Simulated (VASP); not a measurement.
A convergence study with VASP on RuO2 (space group no. 136 when undisturbed): a few settings are varied, all else stays as given below, so the limit is that of these other settings. One atom is moved off its site, so that forces are finite.

```xyz
6
Lattice="4.5035 0.0000 0.0000 0.0000 4.5035 0.0000 0.0000 0.0000 3.1193" Properties=species:S:1:pos:R:3 pbc="T T T"
Ru     0.0000     0.0000     0.0500
Ru     2.2517     2.2517     1.5597
O      1.3781     1.3781     0.0000
O      3.6298     0.8737     1.5597
O      0.8737     3.6298     1.5597
O      3.1254     3.1254     0.0000
```

These are PBEsol GGA, VASP's PBE PAW potentials (set 64) (plane waves; VASP 6.6.1) values and carry that method's errors. The last row used: 400 eV cut-off, 7×7×11 Γ-centred mesh, Gaussian smearing of 0.10 eV, potentials Ru_pv O.

```csv
setting,E (eV/atom),pressure (GPa),largest force (eV/Å),irreducible k-points
NBANDS = 26,…,…,…,96
NBANDS = 27,-7.9710,-13.28,1.188,96
NBANDS = 28,-7.9710,-13.27,1.188,96
NBANDS = 29,-7.9710,-13.27,1.188,96
NBANDS = 30,-7.9710,-13.29,1.188,96
NBANDS = 32,-7.9710,-13.29,1.188,96
NBANDS = 36,-7.9710,-13.29,1.188,96
NBANDS = 42,-7.9710,-13.31,1.188,96
NBANDS = 58,-7.9710,…,1.188,96
```

What belongs in the gaps?

- NBANDS = 26, E (eV/atom): -7.9511
- NBANDS = 26, pressure (GPa): -12.88
- NBANDS = 26, largest force (eV/Å): 0.985
- NBANDS = 58, pressure (GPa): -13.30

VASP warned of too few bands at NBANDS = 26; NBANDS = 27.

Left out are rungs that failed or repeat a setting and relaxations that didn't move; long series are thinned to 24 rows.

The structure is a typed RuO2 crystal (space group no. 136). The cell was not relaxed at this level, it is distorted from the ideal structure. At NBANDS = 26 and 27 the warning was that the highest band is occupied; the larger band counts gave no such warning.
